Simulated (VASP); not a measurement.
Relaxed, unreconstructed slabs of Fe (bcc). Computed with PBEsol GGA, VASP's PBE PAW potentials (set 64) (plane waves; VASP 6.6.1).

Slab and bulk use different k-meshes, so the surface energy is good to a few per cent at best.

Problem. Order the faces (211) [8 atoms], (100) [8 atoms], (110) [5 atoms] by surface energy, lowest first, as far as that accuracy allows.

Solution. (110) [5 atoms] (2.90 J/m²), (100) [8 atoms] (3.07 J/m²), (211) [8 atoms] (3.10 J/m²). The last two lie within the error of each other, so their order isn't settled.

Problem. And what are their work functions?

Solution. (211) [8 atoms] 4.30 eV, (100) [8 atoms] 4.02 eV, (110) [5 atoms] 4.95 eV.

Runs of the series that failed, ran out of time, didn't relax or are held back are left out, and each face is given by its thickest slab.

The cell is a thin slab with vacuum, built from Fe (bcc).
